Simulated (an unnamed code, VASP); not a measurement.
# W2N: VASP beside the unnamed code, part 2 of 3

Aim: how closely do two programs agree when they are given the same cell, functional and k mesh? The cell is taken from a series of runs on this material, whose earlier steps may have relaxed, scaled, displaced or heated it; both programs get it as it stands.

VASP 6.6.1 and the unnamed code.

So far: The structure; VASP: zone-centre phonons, PBEsol.

## (2) VASP: zone-centre phonons, PBEsol (continued)

Level of this step: PBEsol, no spin polarisation; plane waves and PAW (N, W) (VASP).

OUTCAR, selected parts (step 2):

```text
ion  position               nearest neighbor table
   1  0.500  0.523  0.336-   4 2.11   3 2.14   3 2.14   6 2.15   6 2.15   5 2.17
   2  0.000  0.977  0.337-   6 2.11   5 2.14   5 2.14   4 2.15   4 2.15   3 2.17
   3  0.000  0.334  0.382-   1 2.14   1 2.14   2 2.17   4 2.76   4 2.76   4 2.78   4 2.78   5 3.14
                             5 3.14   6 3.27
   4  0.500  0.830  0.387-   1 2.11   2 2.15   2 2.15   3 2.76   3 2.76   3 2.78   3 2.78   5 3.27
                             6 3.38   6 3.38
   5  0.500  0.166  0.291-   2 2.14   2 2.14   1 2.17   6 2.76   6 2.76   6 2.78   6 2.78   3 3.14
                             3 3.14   4 3.27
   6  0.000  0.670  0.286-   2 2.11   1 2.15   1 2.15   5 2.76   5 2.76   5 2.78   5 2.78   3 3.27
                             4 3.38   4 3.38

  LATTYP: Found a simple orthorhombic cell.
 ALAT       =     2.7565822388
 B/A-ratio  =     1.7399469714
 C/A-ratio  =    10.7902316005

 Subroutine GETGRP returns: Found  4 space group operations
 (whereof  2 operations were pure point group operations)

The static configuration has the point symmetry C_1h.
 The point group associated with its full space group is C_2h.

 Found     40 irreducible k-points:

   k-points           NKPTS =     40   k-points in BZ     NKDIM =     40   number of bands    NBANDS=     23

   dimension x,y,z NGX =    24 NGY =   40 NGZ =  240
   dimension x,y,z NGXF=    48 NGYF=   80 NGZF=  480

   ENCUT  =  600.0 eV  44.10 Ry    6.64 a.u.   5.51  9.58 59.41*2*pi/ulx,y,z

   NELECT =      34.0000    total number of electrons

 k-points in reciprocal lattice and weights: Automatic mesh
   0.00000000  0.00000000  0.00000000       0.009
   0.07142857  0.00000000  0.00000000       0.018
   0.14285714  0.00000000  0.00000000       0.018
   0.21428571  0.00000000  0.00000000       0.018
   0.28571429  0.00000000  0.00000000       0.018
   0.35714286  0.00000000  0.00000000       0.018
   0.42857143  0.00000000  0.00000000       0.018
   0.50000000  0.00000000  0.00000000       0.009
   0.00000000  0.12500000  0.00000000       0.018
[...]
0.42857143  0.50000000  0.00000000       0.018
   0.50000000  0.50000000  0.00000000       0.009

 average (electrostatic) potential at core
       1 -73.4790       2 -73.4790       3 -48.7109       4 -48.6041       5 -48.7109
       6 -48.6041

 Eigenvectors and eigenvalues of the dynamical matrix
 ----------------------------------------------------

   1 f  =   19.056717 THz   119.736883 2PiTHz  635.663649 cm-1    78.812213 meV
             X         Y         Z           dx          dy          dz
      1.378291  2.507020  9.990332    -0.000000    0.000558    0.693100
      0.000000  4.687441 10.009668    -0.000000    0.000558    0.693100
      0.000000  1.599874 11.350281    -0.000000    0.021206   -0.080403
      1.378291  3.981334 11.496364    -0.000000   -0.021341   -0.110645
      1.378291  0.798279  8.649719     0.000000    0.021206   -0.080403
      0.000000  3.213127  8.503636     0.000000   -0.021341   -0.110645

   2 f  =   18.297055 THz   114.963784 2PiTHz  610.324046 cm-1    75.670503 meV
             X         Y         Z           dx          dy          dz
      1.378291  2.507020  9.990332    -0.000000    0.496536   -0.484730
      0.000000  4.687441 10.009668    -0.000000   -0.496536    0.484730
      0.000000  1.599874 11.350281    -0.000000   -0.016638    0.109916
      1.378291  3.981334 11.496364    -0.000000    0.012518   -0.077286
      1.378291  0.798279  8.649719     0.000000    0.016638   -0.109916
      0.000000  3.213127  8.503636    -0.000000   -0.012518    0.077286

   3 f  =   16.150247 THz   101.474995 2PiTHz  538.714253 cm-1    66.792025 meV
             X         Y         Z           dx          dy          dz
      1.378291  2.507020  9.990332    -0.000000   -0.474557   -0.512234
      0.000000  4.687441 10.009668    -0.000000    0.474557    0.512234
      0.000000  1.599874 11.350281     0.000000   -0.016910   -0.073238
      1.378291  3.981334 11.496364    -0.000000    0.042786    0.070227
      1.378291  0.798279  8.649719     0.000000    0.016910    0.073238
      0.000000  3.213127  8.503636    -0.000000   -0.042786   -0.070227

   4 f  =   12.396091 THz    77.886935 2PiTHz  413.489078 cm-1    51.266089 meV
             X         Y         Z           dx          dy          dz
      1.378291  2.507020  9.990332     0.705939   -0.000000    0.000000
      0.000000  4.687441 10.009668    -0.705939   -0.000000   -0.000000
      0.000000  1.599874 11.350281    -0.032621   -0.000000    0.000000
      1.378291  3.981334 11.496364     0.024206    0.000000   -0.000000
      1.378291  0.798279  8.649719     0.032621   -0.000000   -0.000000
      0.000000  3.213127  8.503636    -0.024206    0.000000    0.000000

   5 f  =   11.249769 THz    70.684380 2PiTHz  375.251886 cm-1    46.525283 meV
             X         Y         Z           dx          dy          dz
      1.378291  2.507020  9.990332     0.000000    0.678964    0.000699
      0.000000  4.687441 10.009668     0.000000    0.678964    0.000699
      0.000000  1.599874 11.350281    -0.000000   -0.167241    0.072644
      1.378291  3.981334 11.496364    -0.000000   -0.020454   -0.073094
      1.378291  0.798279  8.649719    -0.000000   -0.167241    0.072644
      0.000000  3.213127  8.503636    -0.000000   -0.020454   -0.073094

   6 f  =   10.700614 THz    67.233943 2PiTHz  356.934074 cm-1    44.254165 meV
             X         Y         Z           dx          dy          dz
      1.378291  2.507020  9.990332    -0.693815    0.000000    0.000000
      0.000000  4.687441 10.009668    -0.693815    0.000000   -0.000000
      0.000000  1.599874 11.350281     0.108432   -0.000000    0.000000
      1.378291  3.981334 11.496364     0.082842    0.000000   -0.000000
      1.378291  0.798279  8.649719     0.108432   -0.000000    0.000000
      0.000000  3.213127  8.503636     0.082842    0.000000   -0.000000

   7 f  =    6.013971 THz    37.786894 2PiTHz  200.604479 cm-1    24.871774 meV
             X         Y         Z           dx          dy          dz
      1.378291  2.507020  9.990332    -0.000000   -0.084238    0.032628
      0.000000  4.687441 10.009668     0.000000   -0.084238    0.032628
      0.000000  1.599874 11.350281    -0.000000   -0.476932   -0.088949
      1.378291  3.981334 11.496364     0.000000    0.499941    0.080763
      1.378291  0.798279  8.649719     0.000000   -0.476932   -0.088949
      0.000000  3.213127  8.503636    -0.000000    0.499941    0.080763

   8 f  =    5.708547 THz    35.867860 2PiTHz  190.416638 cm-1    23.608644 meV
             X         Y         Z           dx          dy          dz
      1.378291  2.507020  9.990332     0.000000    0.051604    0.038421
      0.000000  4.687441 10.009668    -0.000000   -0.051604   -0.038421
      0.000000  1.599874 11.350281    -0.000000   -0.462832    0.070166
      1.378291  3.981334 11.496364     0.000000    0.389892    0.353141
      1.378291  0.798279  8.649719    -0.000000    0.462832   -0.070166
      0.000000  3.213127  8.503636     0.000000   -0.389892   -0.353141

   9 f  =    4.874644 THz    30.628293 2PiTHz  162.600630 cm-1    20.159900 meV
             X         Y         Z           dx          dy          dz
      1.378291  2.507020  9.990332    -0.000000   -0.024524    0.013565
      0.000000  4.687441 10.009668    -0.000000    0.024524   -0.013565
      0.000000  1.599874 11.350281    -0.000000   -0.301407   -0.278701
      1.378291  3.981334 11.496364     0.000000    0.186861   -0.543854
      1.378291  0.798279  8.649719    -0.000000    0.301407    0.278701
      0.000000  3.213127  8.503636     0.000000   -0.186861    0.543854

  10 f  =    4.700034 THz    29.531184 2PiTHz  156.776253 cm-1    19.437769 meV
             X         Y         Z           dx          dy          dz
      1.378291  2.507020  9.990332     0.000000   -0.116306   -0.015716
      0.000000  4.687441 10.009668    -0.000000   -0.116306   -0.015716
      0.000000  1.599874 11.350281     0.000000   -0.058877    0.490181
      1.378291  3.981334 11.496364     0.000000    0.090663   -0.484006
      1.378291  0.798279  8.649719     0.000000   -0.058877    0.490181
      0.000000  3.213127  8.503636    -0.000000    0.090663   -0.484006

  11 f  =    4.214119 THz    26.478088 2PiTHz  140.567864 cm-1    17.428186 meV
             X         Y         Z           dx          dy          dz
      1.378291  2.507020  9.990332     0.017763    0.000000    0.000000
      0.000000  4.687441 10.009668     0.017763    0.000000   -0.000000
      0.000000  1.599874 11.350281     0.497396   -0.000000   -0.000000
      1.378291  3.981334 11.496364    -0.502277    0.000000   -0.000000
      1.378291  0.798279  8.649719     0.497396    0.000000    0.000000
      0.000000  3.213127  8.503636    -0.502277   -0.000000    0.000000

  12 f  =    4.021995 THz    25.270943 2PiTHz  134.159329 cm-1    16.633629 meV
             X         Y         Z           dx          dy          dz
      1.378291  2.507020  9.990332    -0.039942    0.000000    0.000000
      0.000000  4.687441 10.009668     0.039942    0.000000   -0.000000
      0.000000  1.599874 11.350281    -0.480727   -0.000000   -0.000000
      1.378291  3.981334 11.496364     0.517016    0.000000   -0.000000
      1.378291  0.798279  8.649719     0.480727    0.000000   -0.000000
      0.000000  3.213127  8.503636    -0.517016    0.000000    0.000000

  13 f  =    2.926555 THz    18.388090 2PiTHz   97.619382 cm-1    12.103255 meV
             X         Y         Z           dx          dy          dz
      1.378291  2.507020  9.990332    -0.000000    0.125193   -0.009082
      0.000000  4.687441 10.009668    -0.000000   -0.125193    0.009082
      0.000000  1.599874 11.350281    -0.000000    0.345094   -0.477400
      1.378291  3.981334 11.496364    -0.000000    0.333169    0.161993
      1.378291  0.798279  8.649719     0.000000   -0.345094    0.477400
      0.000000  3.213127  8.503636     0.000000   -0.333169   -0.161993
    [... 43 further lines ...]
      1.378291  0.798279  8.649719     0.000000    0.033547   -0.488780
      0.000000  3.213127  8.503636     0.000000    0.034575   -0.490388

 ELASTIC MODULI CONTR FROM IONIC RELAXATION (kBar)
 Direction    XX          YY          ZZ          XY          YZ          ZX
 --------------------------------------------------------------------------------
 XX        -294.7661   -280.4910   -367.4684     -0.0000     80.0315     -0.0000
 YY        -280.4910   -425.4118   -403.0855     -0.0000    -69.9726     -0.0000
 ZZ        -367.4684   -403.0855   -594.3157     -0.0000    -16.3949     -0.0000
 XY          -0.0000     -0.0000     -0.0000    -12.8964     -0.0000     21.1583
 YZ          80.0315    -69.9726    -16.3949     -0.0000   -212.0402      0.0000
 ZX          -0.0000     -0.0000     -0.0000     21.1583      0.0000   -155.3016
 --------------------------------------------------------------------------------
```

(Part 2 of 3 ends here.)

[Lines on the potential files, build, host, timing and source positions are cut from VASP's logs without a mark.]

[Logs are printed without paths, hosts, clocks, repeated set-up lines and the standing remarks that a program may print on its own settings, such as how far it seeks lower states.]

[Hosts, paths, dates, database ids (printed as entryN), source tags and the programs' standing remarks are cut or masked in the printed files.]

[VASP runs that did not converge can be left out without a line of their own.]
